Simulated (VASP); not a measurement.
OSZICAR of a VASP run on Ni₃Al (L1_2):

**OSZICAR**
```
       N       E                     dE             d eps       ncg     rms          rms(c)
DAV:   1     0.185753367061E+03    0.18575E+03   -0.13931E+04 10016   0.198E+03
DAV:   2    -0.157738425829E+02   -0.20153E+03   -0.19480E+03 10032   0.361E+02
DAV:   3    -0.258323147980E+02   -0.10058E+02   -0.92323E+01 10808   0.107E+02
DAV:   4    -0.260740600736E+02   -0.24175E+00   -0.23927E+00 11396   0.154E+01
DAV:   5    -0.260816075221E+02   -0.75474E-02   -0.75455E-02 11964   0.253E+00    0.195E+01
DAV:   6    -0.271751600426E+02   -0.10936E+01   -0.76486E+01 11044   0.142E+02    0.213E+01
DAV:   7    -0.219074743605E+02    0.52677E+01   -0.22117E+01 10944   0.761E+01    0.240E+00
DAV:   8    -0.218990571813E+02    0.84172E-02   -0.48016E-01 10728   0.675E+00    0.164E+00
DAV:   9    -0.219137112133E+02   -0.14654E-01   -0.13728E-01 14196   0.129E+01    0.220E+00
DAV:  10    -0.218811566479E+02    0.32555E-01   -0.76118E-02 13404   0.104E+01    0.565E-01
DAV:  11    -0.218830540114E+02   -0.18974E-02   -0.14606E-02 13096   0.164E+00    0.195E-01
DAV:  12    -0.218835662485E+02   -0.51224E-03   -0.35893E-03 13636   0.207E+00    0.296E-01
DAV:  13    -0.218829869641E+02    0.57928E-03   -0.14800E-03 13360   0.151E+00    0.677E-02
DAV:  14    -0.218829978188E+02   -0.10855E-04   -0.21359E-04 13928   0.244E-01    0.295E-02
DAV:  15    -0.218829982386E+02   -0.41981E-06   -0.18048E-05 12520   0.878E-02    0.898E-03
DAV:  16    -0.218829987201E+02   -0.48147E-06   -0.14236E-06 11268   0.176E-02    0.566E-03
DAV:  17    -0.218829984657E+02    0.25443E-06   -0.17582E-07  7188   0.575E-03    0.313E-03
DAV:  18    -0.218829984331E+02    0.32536E-07   -0.14844E-07  6200   0.537E-03
   1 F= -.21882998E+02 E0= -.21882566E+02  d E =-.129710E-02  mag=     0.7518
```

Task: Which electronic solver shows in the log?

Result: It is blocked Davidson (ALGO = Normal, or the opening steps of other solvers). The INCAR had ALGO = Normal.

Task: How was spin treated?

Result: Collinear spin (ISPIN = 2): the summary line carries one mag value, 0.75 μB in the cell.

Task: Can the final energy be trusted as converged?

Result: The run converged. It stopped with EDIFF = 1E-7, NELM = 100 (PBE GGA, plane waves, VASP's PBE PAW potentials (set 64)).

The compound is Ni3Al in the L1_2 structure. This cell was strained or had an atom moved on purpose.
